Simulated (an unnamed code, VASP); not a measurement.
## WS2: VASP beside the unnamed code

Aim: how closely do two programs agree when they are given the same cell, functional and k mesh? The cell is taken from a series of runs on this material, whose earlier steps may have relaxed, scaled, displaced or heated it; both programs get it as it stands.

Program: the unnamed code. Level of theory: plane waves, with VASP 6.6.1 beside it; PBEsol. Results are calculated unless marked as measured.

## (1) Starting point

The cell holds 3 atoms: 1 W and 2 S. Cell: a = 3.176 Å, b = 3.152 Å, c = 29.504 Å, α = 90.0°, β = 90.0°, γ = 120.2°. Vacuum lies along c.

## (2) the unnamed code: zone-centre phonons, PBEsol, pair 1

The unnamed code runs on its PAW soft_1 files.

Second derivatives magnify differences that forces hide, and they need a tight electronic threshold.

input.yaml reads:

```yaml
crystal:
  lattice:
    - [3.1757847322, 0.0, 0.0]
    - [-1.5878923661, 2.7230794605, 0.0]
    - [0.0, 0.0, 29.504]
  atoms:
    - { symbol: W, position: [0.0, 0.0, 0.3389370933] }
    - { symbol: S, position: [0.3346310601, 0.6692621202, 0.3925461803] }
    - { symbol: S, position: [0.6653689399, 0.3307378798, 0.2853280063] }
  periodic: [true, true, false]
kpoints:
  mp_grid: { grid: [15, 15, 1] }
hamiltonian:
  xc: pbesol
  pseudopotentials: { kind: paw, paw: { folder: soft_1 }, xc_functional: pbe }
scf:
  occupations: { method: methfessel_paxton, width: 0.2 }
output:
  eigenvalues: true
phonons:
  method: dfpt
```

The run is started by

```sh
$ dft run input.yaml --threads 4 --pin off --max-ram 16384MiB --backend cpu --events-out ev --progress --plain --runs-dir out
```

Numbers of over 12 decimals in the logs are rounded to 6 here.

Output:

```text
Warning: crystal.symmetry: narrowed to the stabiliser of the run's FFT grids — unitary ops 4 → 2. A phonons.method: dfpt run fills in the rows of the dynamical matrix that it does not solve by its symmetry operations, which is exact only for operations that map its FFT grids onto themselves: filled in by any other, the frequencies could depend on the order in which like atoms are typed, or, by more than the grids' own error, on where the crystal sits among the grids' points. Excluded: 2 operations. The run can therefore solve more perturbations, solve them on more k-points, or both, and cost more. [rest of the remark cut]
Engine: dft, aarch64-unknown-linux-gnu
Pseudopotentials: kind: paw
Pseudopotential: W, paw, valence charge 14, recommended cutoff 420 eV (normal), soft_1/W.paw
Pseudopotential: S, paw, valence charge 6, recommended cutoff 420 eV (normal), soft_1/S.paw
Functional definition: PBEsol
  exchange = pbesol_x
  correlation = pbesol_c
Crystal: 3 atoms, lattice volume = 255.148 Å³
Basis set: ecut = 420 eV, 4971 PW (Γ), exchange–correlation on 48×48×400 points (8 copies of the dense FFT grid, shifted against one another)
Bands: 17, of which v1, the nominal top of the filled ones, is band 13 counted from 1 (12 counted from 0)
Symmetry: 4 space group operations
k-points: 64 of 225 (irreducible under 2 space group operations, time reversal used)
Non-local potential: W, projectors of the file, l = 0: 3, l = 1: 2, l = 2: 2, l = 3: 1
Non-local potential: S, projectors of the file, l = 0: 2, l = 1: 2, l = 2: 1
PAW form: soft (Blöchl's): semilocal exchange-correlation on the pseudo side does not see the compensation charge
PAW frozen core: W, regenerated for the run's functional, and the local potential with it (the file was generated under x = pbe(κ = 0.804, μ = 0.219515), c = pbe(β = 0.066725))
PAW frozen core: S, regenerated for the run's functional, and the local potential with it (the file was generated under x = pbe(κ = 0.804, μ = 0.219515), c = pbe(β = 0.066725))
PAW one-centre angular grid: W, 590 points (default); XC on 64 Gauss nodes
PAW one-centre angular grid: S, 110 points (default); XC on 64 Gauss nodes
Initial density: superposition of atomic densities (neutral atoms: chi_scale 0, normalization atom)
Initial wavefunctions: pseudopotential atomic-orbital guess
Functional: x = pbesol(κ = 0.804, μ = 0.123457), c = pbesol(β = 0.046)
SCF iter   1: F=—  HF=-12029.578432 eV  |F-HF|=—  |Δ(HF+E_count)|=         —  Δρ=2.04e-2  dr2=1.24e0  ethr=3.10e-3  ⟨swp⟩=16.5  Hψ=11960  notcnv=0
preconditioner: auto → LDOS  [metal: Δε(μ)=0.026 eV  Ē_g=8.895 eV  σ=0.200 eV  W_gap=0.11  n_scr=16 (ndim 8)  ℏωp=9.9 eV  f_vac=0.755  D(μ)=1.21/eV (n_scr^D=8)  β→1.0]
SCF iter   2: F=—  HF=-12029.330831 eV  |F-HF|=—  |Δ(HF+E_count)|=   2.48e-1  S|Δr|=    0.00e0  Δρ=1.08e-2  dr2=5.98e-1  ethr=3.10e-3  ⟨swp⟩=5.0  Hψ=3952  notcnv=0
SCF iter   3: F=—  HF=-12029.155592 eV  |F-HF|=—  |Δ(HF+E_count)|=   1.75e-1  S|Δr|=    0.00e0  Δρ=2.43e-3  dr2=1.78e-2  ethr=2.30e-3  ⟨swp⟩=3.2  Hψ=2644  notcnv=0
SCF iter   4: F=—  HF=-12029.154645 eV  |F-HF|=—  |Δ(HF+E_count)|=   9.48e-4  S|Δr|=    0.00e0  Δρ=8.27e-4  dr2=1.81e-3  ethr=6.86e-5  ⟨swp⟩=3.3  Hψ=2618  notcnv=0
SCF iter   5: F=—  HF=-12029.154129 eV  |F-HF|=—  |Δ(HF+E_count)|=   5.16e-4  S|Δr|=    0.00e0  Δρ=1.63e-4  dr2=2.43e-5  ethr=6.97e-6  ⟨swp⟩=3.5  Hψ=2570  notcnv=0
SCF iter   6: F=—  HF=-12029.154158 eV  |F-HF|=—  |Δ(HF+E_count)|=   2.88e-5  S|Δr|=    0.00e0  Δρ=3.24e-5  dr2=4.88e-6  ethr=9.36e-8  ⟨swp⟩=4.2  Hψ=2928  notcnv=0
SCF iter   7: F=—  HF=-12029.154161 eV  |F-HF|=—  |Δ(HF+E_count)|=   3.24e-6  S|Δr|=    0.00e0  Δρ=7.92e-6  dr2=1.26e-7  ethr=1.88e-8  ⟨swp⟩=3.4  Hψ=2008  notcnv=0
SCF iter   8: F=—  HF=-12029.154042 eV  |F-HF|=—  |Δ(HF+E_count)|=   1.19e-4  S|Δr|=    0.00e0  Δρ=2.04e-6  dr2=5.89e-9  ethr=4.84e-10  ⟨swp⟩=3.7  Hψ=2754  notcnv=0
SCF iter   9: F=—  HF=-12029.154042 eV  |F-HF|=—  |Δ(HF+E_count)|=   2.80e-8  S|Δr|=    0.00e0  Δρ=4.58e-7  dr2=3.77e-10  ethr=2.27e-11  ⟨swp⟩=3.6  Hψ=2696  notcnv=0
SCF iter  10: F=—  HF=-12029.154042 eV  |F-HF|=—  |Δ(HF+E_count)|=  4.15e-10  S|Δr|=    0.00e0  Δρ=1.43e-7  dr2=3.73e-11  ethr=1.45e-12  ⟨swp⟩=4.0  Hψ=2694  notcnv=0
SCF iter  11: F=-12029.154042 eV  HF=-12029.154042 eV  |F-HF|=4.37e-11  |Δ(HF+E_count)|=  1.82e-10  S|Δr|=    0.00e0  Δρ=8.74e-9  dr2=2.73e-13  ethr=1.00e-12  ⟨swp⟩=15.8  Hψ=10022  notcnv=0
SCF 1 converged in 11 iterations: F = -12029.154042 eV  dr2 = 2.73e-13
  greatest PAW one-centre occupation: 0.999 electrons in one spin orbital (limit 2), on the W atom at site 0 (counted from 0), in its partial waves of l = 0
DFPT response loops at Γ: preconditioner auto → none (partly filled bands, converged f_vac=0.761); β = 0.50; Broyden in place of MSR1
SCF converged after 11 iterations
Stability not checked: this state was not tested for a lower state beside it, because cold or Methfessel-Paxton smearing, or corrected tetrahedra, fill the levels in a way that the test cannot read (fill_not_monotonic; see scf.lower_state_search)
Free energy (F): -12029.154042 eV
Harris-Foulkes:  -12029.154042 eV  (|F-HF|=4.37e-11)
Internal energy: -12029.152966 eV  (E = F + TS)
E sigma→0 (E₀):  -12029.153773 eV
Entropy (-TS):   -0.001076 eV (-0.359 meV/atom)
Fermi energy:    -4.869497 eV
Step filling:    the computed levels leave a gap of 0.0136 eV = 0.1 smearing widths at the electron count; against every level under it full and every level over it empty, smearing changes F+E_penalty+E_count by -0.740 meV and its σ→0 estimate by -0.471 meV
--- Per-component energies (eV) ---
  E_band       = -623.931624
  E_kinetic    = 634.084363
  E_local      = -43503.915692  (includes V_loc(G=0)·N_el)
  E_nonlocal   = 46.937976
  E_hartree    = 21389.466501
  E_xc         = -442.025771
  E_vxc        = -396.418027  (∫ρ·V_xc dr)
  E_paw        = -9635.702426  (= ΣΔE_a)
  E_vpaw       = -183.553464  (= ΣTr[D̂ρ^β])
  E_aug_tail   = 0.000156  (compensation charges beyond the density's cutoff)
  E_ewald      = 19481.656170
  E_core_change = 0.345757  (= ΣΔE_core)
  E_smearing   = -0.001076  (= −TS)
  E_closure    = 0.000000  (closes the sum)
  Σ components = -12029.154042   (vs F -12029.154042, Δ=0.00e0)
--- Band table (eV; the first three rows and the last of 64) ---
  k-point 0: bands = [... 9 lower, -8.2454, -5.9314, -5.7740, -5.6541, -5.3420, -5.2631, -1.4096, -1.3818]
  k-point 1: bands = [... 9 lower, -7.9529, -6.3750, -6.2004, -5.8620, -4.9673, -4.9241, -1.6445, -1.4436]
  k-point 2: bands = [... 9 lower, -7.7522, -7.3125, -6.7052, -5.9548, -4.7086, -4.4428, -2.0864, -1.4869]
  k-point 63: bands = [... 9 lower, -9.5503, -9.2249, -8.0858, -5.2281, -4.5877, -2.7095, -2.3904, -0.2696]
--- Phonons (Γ-DFPT): 9 representative perturbations + reference, on 64 of 225 k-points (Σ response iterations 41) ---
  ASR residual: 2.152e-5 → 0.000e0 eV/Å²; symmetrization residual: 1.473e-5 eV/Å²
  The last average, over the group as it would stand without the narrowing to the FFT grids, took up to 2.992e-6 eV/Å² of the zone centre's force constants
  ASR residual per site (eV/Å²): 1.94e-5 2.15e-5 1.32e-5
  Γ frequencies (cm⁻¹): 0.00 0.00 0.00 218.57 226.30 272.71 273.17 368.49 385.78
  non-analytic LO–TO correction: not included (Born effective charges unavailable; polar crystals: no LO–TO splitting at Γ)
```

The job ended after 79 s (4 threads of Arm Neoverse V1, shared host; peak memory 1.2 GiB).

In the SCF lines HF is the Harris–Foulkes energy and dr2 the Hartree energy of the density residual, in eV; the loop may stop once dr2 is under the threshold and the program's other checks hold. Hψ counts applications of the Hamiltonian.

(Part 1 of 3 ends here.)

[Lines on the potential files, build, host, timing and source positions are cut from VASP's logs without a mark.]

[Logs are printed without paths, hosts, clocks, repeated set-up lines and the standing remarks that a program may print on its own settings, such as how far it seeks lower states.]

[Hosts, paths, dates, database ids (printed as entryN), source tags and the programs' standing remarks are cut or masked in the printed files.]

[VASP runs that did not converge can be left out without a line of their own.]
